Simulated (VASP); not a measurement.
Here is a VASP 6.6.1 calculation.

File INCAR:

```
PREC = Accurate
ENCUT = 520
EDIFF = 1E-7
ISMEAR = -1
SIGMA = 0.05
LREAL = F
LASPH = T
NELM = 100
ALGO = Normal
ISIF = 2
LWAVE = F
LCHARG = T
GGA = PS
LELF = T
LVHAR = T
NBANDS = 33
```

Contents of KPOINTS:

```
Automatic mesh
0
Gamma
  4 4 4
```

Contents of POSCAR:

```
Ba3PbO
1.0
    5.4120512831      0.0000000000      0.0000000000
    0.0000000000      5.4120512831      0.0000000000
    0.0000000000      0.0000000000      5.4120512831
Pb O Ba
1 1 3
Direct
    0.0000000000      0.0000000000      0.0000000000
    0.5000000000      0.5000000000      0.5000000000
    0.5000000000      0.5000000000      0.0000000000
    0.0000000000      0.5000000000      0.5000000000
    0.5000000000      0.0000000000      0.5000000000
```

Potentials or basis: VASP PAW PBE potentials, release 64 (Pb_d, O, Ba_sv).

The run is started by

```bash
$ cat potpaw_PBE.64/Pb_d/POTCAR potpaw_PBE.64/O/POTCAR potpaw_PBE.64/Ba_sv/POTCAR > POTCAR
$ mpirun -np 1 vasp_std > vasp.out
```

**Question.** Predict the pressure.

**Answer.** 0.9 GPa.

**Question.** Estimate the band gap on the k mesh.

**Answer.** Zero (filled and empty bands touch).

Caveat: the PAW data sets were made with another functional, which shifts forces and pressure a little; spin-orbit coupling is left out, which moves the levels of the heavy elements.

Timing: the PBEsol single point behind this (5 atoms in its input) needed 33 s on one MPI rank of Intel Xeon 6975P-C (Granite Rapids). The host was shared, so the time is rough.
